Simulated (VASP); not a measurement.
Input:

```
EuS
1.0
    0.00000     3.00829     3.00829
    3.00829     0.00000     3.00829
    3.00829     3.00829     0.00000
Eu S
1 1
Direct
  0.00000   0.00000   0.00000
  0.50000   0.50000   0.50000
```

All values below come from PBE GGA, VASP's PBE PAW potentials (set 64) (plane waves; VASP). Numerical set-up: 300 eV cut-off, 10×10×10 Γ-centred mesh, Gaussian smearing of 0.27 eV, potentials Eu S.

At this cut-off the stress carries a Pulay error, which pulls relaxed volumes low. The run has a spin-polarised start. Other spin orders were not tried in this run.

Task: What does the run give for the cell moment, energy per atom (σ→0), pressure, band gap (on the k-mesh) with the smallest direct gap where there is one?

Result: 
| Item | Value |
|---|---|
| band gap (on the k-mesh) | none (metal, semimetal or under 0.01 eV) |
| cell moment | 6.96 μB |
| energy per atom (σ→0) | -955.0 kJ/mol of atoms |
| pressure | -5.59 GPa |

Task: Give the moment on each site (PAW-sphere projection).

Result: 
```csv
site,moment (μB)
Eu1,6.59
S2,-0.07
```

The absolute energy has meaning only against runs of the same code, potentials and settings.

The structure comes from a computed database's EuS entry with its cell rescaled, so the pressure partly reflects that strain; how it stands against other phases isn't given here. The cell was not relaxed at this level.
